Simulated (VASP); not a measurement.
The cell holds one K (bcc) (111) slab, with vacuum along c, ions free to move until forces fall under 0.03 eV/Å, no reconstruction beyond this cell, dipole correction on.

Data:

```
K
1.0
    7.46705     0.00000     0.00000
   -3.73352     6.46665     0.00000
    0.00000     0.00000    24.14523
K
6
Direct
  0.33333   0.66667   0.35224
  0.00000   0.00000   0.40822
  0.66667   0.33333   0.46002
  0.33333   0.66667   0.53998
  0.00000   0.00000   0.59178
  0.66667   0.33333   0.64776
```

Computed with PBE GGA, VASP's PBE PAW potentials (set 64) (plane waves; VASP 6.6.1). Numerical set-up: 400 eV cut-off, 5×5×1 Γ-centred mesh, first-order Methfessel-Paxton smearing of 0.10 eV, potentials K_sv.

Slab and bulk use different k-meshes, so the surface energy is good to a few per cent at best.

Problem. Predict its surface energy, work function, band gap (on the k-mesh).

Solution. 
```
Property                                                    Result
------------------------  ----------------------------------------
surface energy                                           0.14 J/m²
work function                                              2.11 eV
band gap (on the k-mesh)  none (metal, semimetal or under 0.01 eV)
```

The cell is a thin slab with vacuum, built from K (bcc): (111) face.
